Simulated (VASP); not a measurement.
## ReB: single point with PBE

The system is ReB.

```xyz
2
Lattice="1.9211 0.0000 0.0000 0.0000 1.9211 0.0000 0.0000 0.0000 3.8422" Properties=species:S:1:pos:R:3 pbc="T T T"
Re    0.0000    0.0000    1.9211
B     0.0000    0.0000    0.0000
```

The cell was built by a generator and needn't be a form met in nature.

| Quantity | Value |
| --- | --- |
| Program | VASP 6.6.1 |
| Task | single point |
| Functional | PBE |
| Potentials or basis | VASP PAW PBE potentials, release 64 (Re, B) |
| Cutoff | 520 eV |
| k mesh | 8 × 8 × 4 |
| Occupations | gaussian, width 0.1 eV |
| Spin | no spin polarisation |

The pressure is 489.3 GPa and the band gap on the k mesh is none (metal or under the smearing width).

Stress tensor (GPa, compression positive):
```
563.66   0.00   0.00
  0.00 563.66   0.00
  0.00   0.00 340.63
```

Levels at points of the mesh, in eV from the Fermi level:
```tsv
k point	band 3	band 4	band 5	band 6	band 7	band 8
(0.00, 0.00, 0.00)	-10.70	-4.88	4.30	5.21	5.21	12.25
(0.50, 0.00, 0.00)	-8.38	-8.28	-0.04	1.38	7.83	8.76
(0.50, 0.50, 0.00)	-7.78	-2.39	-2.39	-2.12	6.41	8.38
(0.00, 0.00, 0.50)	-12.07	-10.64	4.43	4.43	11.14	12.77
(0.50, 0.00, 0.50)	-6.47	-4.40	-2.97	-0.03	3.38	7.28
(0.50, 0.50, 0.50)	-9.17	-2.66	1.55	1.55	4.71	6.34
```

Wall time 3.8 s on 1 thread of Intel(R) Xeon(R) 6975P-C (Granite Rapids), with other jobs on the host, peak memory 0.12 GiB.

Caveat: the k mesh is coarse (spacing up to 0.41 Å⁻¹), so the values aren't converged; the pressure on the cell as given is tens of GPa. The run has no spin-orbit coupling, so splittings on Re are missing.
